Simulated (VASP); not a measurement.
Calculation: PBE GGA, VASP's PBE PAW potentials (set 64) (plane waves; VASP).

The input files of a VASP run:

**POSCAR**
```
Ge(111) slab
1.0
  4.0706487112   0.0000000000   0.0000000000
 -2.0353243556   3.5252850964   0.0000000000
  0.0000000000   0.0000000000  31.8801964985
Ge
10
Cartesian
  0.0000000000   0.0000000000   9.6721799378
 -0.0000020353   2.3501912394   8.8960625539
  2.0353263909   1.1750938570  13.0258130258
  0.0000000000   0.0000000000  12.2027551258
 -0.0000020353   2.3501912394  16.3552672673
  2.0353263909   1.1750938570  15.5249292312
  0.0000000000   0.0000000000  19.6774413727
 -0.0000020353   2.3501912394  18.8543834727
  2.0353263909   1.1750938570  22.9841339446
  0.0000000000   0.0000000000  22.2080165607
```

KPOINTS:
```
Automatic mesh
0
Gamma
8 8 1
0 0 0
```

INCAR:
```
ENCUT  =  400
LWAVE  =  F
LORBIT  =  11
NELMIN  =  4
DIPOL  =  0.5 0.5 0.5
PREC  =  Normal
ALGO  =  Normal
LMAXMIX  =  4
NELM  =  100   ! most electronic steps
LREAL  =  F
LASPH  =  T
LVHAR  =  T
GGA  =  PE   ! PBE
ISMEAR  =  1   ! Methfessel-Paxton
LCHARG  =  F
IDIPOL  =  3
LDIPOL  =  T
EDIFF  =  1E-6   ! SCF stop (eV)
SYSTEM  =  Ge(111) slab
SIGMA  =  0.1   ! width (eV)
```

POTCAR, in this order: Ge_d (PBE.64 set). Program: vasp_std. Read from the step before: WAVECAR.

The run wrote:

### OSZICAR
```
       N       E                     dE             d eps       ncg     rms          rms(c)
DAV:   1    -0.432051195384E+02   -0.43205E+02   -0.58501E-05  2152   0.179E-01    0.109E-02
DAV:   2    -0.432051152455E+02    0.42929E-05   -0.16465E-04  1992   0.298E-01    0.113E-02
DAV:   3    -0.432050993514E+02    0.15894E-04   -0.35183E-05  1404   0.153E-01    0.108E-03
DAV:   4    -0.432051001113E+02   -0.75991E-06   -0.74293E-06  1964   0.198E-02
   1 F= -.43205100E+02 E0= -.43200821E+02  d E =-.128366E-01
```

### OUTCAR
```
------------------------ aborting loop because EDIFF is reached ----------------------------------------
  FORCE on cell =-STRESS in cart. coord.  units (eV):
  Direction    XX          YY          ZZ          XY          YZ          ZX
  --------------------------------------------------------------------------------------
  Total        0.3408933      0.3408933      0.1216973      0.0000000     -0.0000000      0.0000000
  in kB        1.1938512      1.1938512      0.4261993      0.0000000     -0.0000000      0.0000000
  external PRESSURE =       0.9379672 kB  Pullay stress =       0.0000000 kB
  volume of cell :      457.49
      direct lattice vectors                 reciprocal lattice vectors
     4.070648711  0.000000000  0.000000000     0.245661090  0.141832500  0.000000000
    -2.035324356  3.525285096  0.000000000     0.000000000  0.283665001  0.000000000
     0.000000000  0.000000000 31.880196498     0.000000000  0.000000000  0.031367435
 POSITION                                       TOTAL-FORCE (eV/Angst)
 -----------------------------------------------------------------------------------
      0.00000      0.00000      9.67218         0.000000      0.000000     -0.006274
     -0.00000      2.35019      8.89606        -0.000000     -0.000000     -0.016273
      2.03533      1.17509     13.02581         0.000000      0.000000     -0.027109
      0.00000      0.00000     12.20276         0.000000      0.000000     -0.009570
     -0.00000      2.35019     16.35527        -0.000000     -0.000000      0.006184
      2.03533      1.17509     15.52493        -0.000000      0.000000     -0.006184
      0.00000      0.00000     19.67744         0.000000     -0.000000      0.009570
     -0.00000      2.35019     18.85438        -0.000000      0.000000      0.027109
      2.03533      1.17509     22.98413        -0.000000      0.000000      0.016273
      0.00000      0.00000     22.20802         0.000000      0.000000      0.006274
 -----------------------------------------------------------------------------------
    total drift:                                0.000000      0.000000      0.000000
  FREE ENERGIE OF THE ION-ELECTRON SYSTEM (eV)
  ---------------------------------------------------
  free  energy   TOTEN  =       -43.2051001113 eV

  energy  without entropy=      -43.1922635418  energy(sigma->0) =      -43.20082125

 total charge

# of ion       s       p       d       tot
------------------------------------------
    1        1.144   1.197  10.016  12.358
    2        1.193   1.103  10.000  12.296
    3        1.148   1.200  10.014  12.363
    4        1.156   1.166  10.017  12.339
    5        1.146   1.197  10.015  12.358
    6        1.146   1.197  10.015  12.358
    7        1.156   1.166  10.017  12.339
    8        1.148   1.200  10.014  12.363
    9        1.193   1.103  10.000  12.296
   10        1.144   1.197  10.016  12.358
--------------------------------------------------
tot         11.574  11.726 100.126 123.426
```
(Selected blocks of OUTCAR.)

**OUTCAR**
```
 val. band max:        0.0076611562   @ k =   0.3750   0.1250   0.0000

 cond. band min:       0.0421004744   @ k =   0.1250  -0.0000   0.0000


 Fermi energy:         0.0338937253

 k-point     1 :       0.0000    0.0000    0.0000
  band No.  band energies     occupation
      1     -24.6529      2.00000
      2     -24.6528      2.00000
      3     -24.6210      2.00000
      4     -24.6210      2.00000
      5     -24.6175      2.00000
      6     -24.6156      2.00000
      7     -24.6156      2.00000
      8     -24.6073      2.00000
      9     -24.5899      2.00000
     10     -24.5899      2.00000
     11     -24.5728      2.00000
     12     -24.5726      2.00000
     13     -24.5578      2.00000
     14     -24.5578      2.00000
     15     -24.5548      2.00000
     16     -24.5548      2.00000
     17     -24.4441      2.00000
     18     -24.4441      2.00000
     19     -24.4217      2.00000
     20     -24.4217      2.00000
     21     -24.4097      2.00000
     22     -24.4033      2.00000
     23     -24.3941      2.00000
     24     -24.3941      2.00000
     25     -24.3892      2.00000
     26     -24.3891      2.00000
     27     -24.3648      2.00000
     28     -24.3648      2.00000
     29     -24.3631      2.00000
     30     -24.3631      2.00000
     31     -24.3279      2.00000
     32     -24.3279      2.00000
     33     -24.3279      2.00000
     34     -24.3279      2.00000
     35     -24.2786      2.00000
     36     -24.2786      2.00000
     37     -24.2786      2.00000
     38     -24.2785      2.00000
     39     -24.2703      2.00000
     40     -24.2702      2.00000
     41     -24.1456      2.00000
     42     -24.1456      2.00000
     43     -24.0765      2.00000
     44     -24.0765      2.00000
     45     -24.0764      2.00000
     46     -24.0764      2.00000
     47     -24.0480      2.00000
     48     -24.0480      2.00000
     49     -24.0480      2.00000
     50     -24.0479      2.00000
     51     -12.1218      2.00000
...
```

The cell is a thin slab with vacuum, built from Ge (diamond): (111) face.
